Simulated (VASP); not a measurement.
# GaAs in VASP 6.6.1, single-point calculation

INCAR

```
LREAL = .FALSE.
NELM = 69
IMIX = 1
NBANDS = 16
NSW = 0
EDIFF = 1E-7
LWAVE = .FALSE.
ISIF = 2
IBRION = -1
ISMEAR = -1
LASPH = .TRUE.
SIGMA = 0.02
BMIX = 0.0001
LCHARG = .FALSE.
PREC = Accurate
GGA = PE
AMIX = 3
ENCUT = 520
```

KPOINTS

```
KPOINTS created by Atomic Simulation Environment
0
Gamma
8 8 8
0 0 0
```

POSCAR

```
Ga As
 1.0000000000000000
     0.0000000000000000    2.8112703396000001    2.8516095965999999
     2.8112703396000001    0.0000000000000000    2.8516095965999999
     2.8112703396000001    2.8112703396000001    0.0000000000000000
 Ga  As
   1   1
Cartesian
  0.0000000000000000  0.0000000000000000  0.0000000000000000
  1.4056351698000000  1.4056351698000000  1.4258047983000000
```

The recommended PBE PAW datasets give the neutral cell 18 valence electrons.

Command

```
mpirun -np 1 vasp_std
```

OSZICAR

```
N       E                     dE             d eps       ncg     rms          rms(c)
DAV:   1     0.825630667064E+02    0.82563E+02   -0.89647E+03  1968   0.152E+03
DAV:   2    -0.177931552829E+01   -0.84342E+02   -0.80371E+02  2144   0.312E+02
DAV:   3    -0.830753775387E+01   -0.65282E+01   -0.65068E+01  2320   0.665E+01
DAV:   4    -0.840336411687E+01   -0.95826E-01   -0.95815E-01  2424   0.888E+00
DAV:   5    -0.840464873596E+01   -0.12846E-02   -0.12846E-02  2360   0.944E-01    0.291E+00
DAV:   6    -0.126929798463E+02   -0.42883E+01   -0.17092E+01  2808   0.698E+01    0.860E+00
DAV:   7    -0.270351362067E+03   -0.25766E+03   -0.11736E+03  3304   0.244E+02    0.102E+02
DAV:   8    -0.177862645889E+05   -0.17516E+05   -0.10855E+05  2704   0.495E+03    0.327E+02
```

Standard output (part)

```
POSCAR found type information on POSCAR GaAs
 POSCAR found :  2 types and       2 ions
 LDA part: xc-table for (Slater+PW92), standard interpolation
 POSCAR, INCAR and KPOINTS ok, starting setup
 WAVECAR not read
 entering main loop
|     EEEEEEE  RRRRRR   RRRRRR   OOOOOOO  RRRRRR      ###     ###     ###     |
|     E        R     R  R     R  O     O  R     R     ###     ###     ###     |
|     E        R     R  R     R  O     O  R     R     ###     ###     ###     |
|     EEEEE    RRRRRR   RRRRRR   O     O  RRRRRR       #       #       #      |
|     E        R    R   R    R   O     O  R    R      ###     ###     ###     |
|     EEEEEEE  R     R  R     R  OOOOOOO  R     R     ###     ###     ###     |
|     ERROR FEXCP: supplied Exchange-correletion table                        |
|      is too small, maximal index : 4528                                     |
|       ---->  I REFUSE TO CONTINUE WITH THIS SICK JOB ... BYE!!! <----       |
```

VASP stopped with an error.

Problem. What is wrong with this input?

Solution. Mixing far too strong. VASP stopped with an error.

Cost: the VASP run behind this (2 atoms in its input) lasted 11 s of wall time on one MPI rank of Intel Xeon 6975P-C. The host was shared, so the time is rough.
